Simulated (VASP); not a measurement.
Crystal: KPt.

```
K Pt
1.0
     0.00000    2.81170    2.81170
     2.81170    0.00000    2.81170
     2.81170    2.81170    0.00000
K Pt
1 1
Cartesian
  0.0000 0.0000 0.0000
  2.8117 2.8117 2.8117
```

The cell was built by a generator and needn't be a form met in nature.

* Program: VASP 6.6.1
* Task: relaxation of cell and atoms
* Functional: PBE
* Potentials or basis: VASP PAW PBE potentials, release 64 (K_sv, Pt)
* Cutoff: 600 eV
* k mesh: 8 × 8 × 8
* Occupations: methfessel-paxton, width 0.1 eV
* Spin: no spin polarisation

At the start: pressure 14.4 GPa; volume 22.23 Å³/atom.

Problem. Where does the relaxation end?

Solution. Over 6 steps the energy falls by 345.8 meV/atom and the volume is 33.73 Å³/atom (+51.7 %); space group Fm-3m (No. 225, to 0.05 Å).

The path:
```tsv
step	energy change (eV)	largest force (eV/Å)	pressure (GPa)	volume (Å³)
1	0.0000	0.0000	14.44	44.46
2	-0.6308	0.0000	2.51	58.63
3	-0.6801	0.0000	0.94	63.36
4	-0.6732	0.0000	-0.93	73.55
5	-0.6914	0.0000	-0.10	67.99
6	-0.6915	0.0000	0.01	67.45
```

Final structure:
```
CELL_PARAMETERS angstrom
0.00000 3.23089 3.23089
3.23089 0.00000 3.23089
3.23089 3.23089 0.00000
ATOMIC_POSITIONS crystal
K 0.00000 0.00000 0.00000
Pt 0.50000 0.50000 0.50000
```

Caveat: the volume moved by over 15 % at a fixed basis, so the end points are rough.

Run time: the PBE cell relaxation behind this (2 atoms in its input) took 86 s of wall time on one MPI rank of Intel Xeon Platinum 8488C (Sapphire Rapids). Launch command: `mpirun -np 1 vasp_std > vasp.out`. The host was shared, so the time is rough.
